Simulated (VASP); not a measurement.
Computed with r2SCAN meta-GGA, VASP's PBE PAW potentials (set 64) (plane waves; VASP).

Gaps are without spin-orbit coupling.

Q: Order these relaxed crystals by band gap, smallest first: ZnSe, F-43m (216); Al2O3, R-3 (148); SiS2, I-42d (122); Se, P3_221 (154).

A: Se, P3_221 (154) (1.31 eV), ZnSe, F-43m (216) (1.89 eV), SiS2, I-42d (122) (3.55 eV), Al2O3, R-3 (148) (6.92 eV)
